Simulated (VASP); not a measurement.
**SnTe (space group Fm-3m): computed properties**

The numbers are results of PBE GGA with D3 dispersion (Becke-Johnson damping), VASP's PBE PAW potentials (set 64) (plane waves; VASP), not measurements.

```yaml
space_group: Fm-3m (225)
cell: a = b = c = 6.305 Å, α = β = γ = 90.00°
volume_per_atom: 31.33 Å^3/atom
band gap (over mesh and band path): 0.08 eV
smallest direct gap (over mesh and band path): 0.09 eV
hill_bulk_modulus: 45.4 GPa
hill_shear_modulus: 310 kbar
Poisson's ratio: 0.221
band_edge_character_without_spin_orbit_coupling: indirect, L to L-W at 0.07
band_gap_with_spin_orbit_coupling: 0.25 eV
density: 6.53 g/cm³
optical Γ-point spectrum (without LO–TO splitting, which lifts the longitudinal mode): 30 (×3) cm⁻¹
C11: 140 GPa
C12: -1.8 GPa
C44: 16.6 GPa
```

```
SnTe
1.0
    0.00000     3.15252     3.15252
    3.15252     0.00000     3.15252
    3.15252     3.15252     0.00000
Te Sn
1 1
Direct
  0.50000   0.50000   0.50000
  0.00000   0.00000   0.00000
```

Unless said otherwise, spin-orbit coupling is left out, though it shifts the bands of the heavy elements here.

The structure comes from a measured SnTe entry (Fm-3m) of the Crystallography Open Database, whose conditions weren't checked. It was relaxed first. Symmetry was kept, so distortions that lower it aren't found.
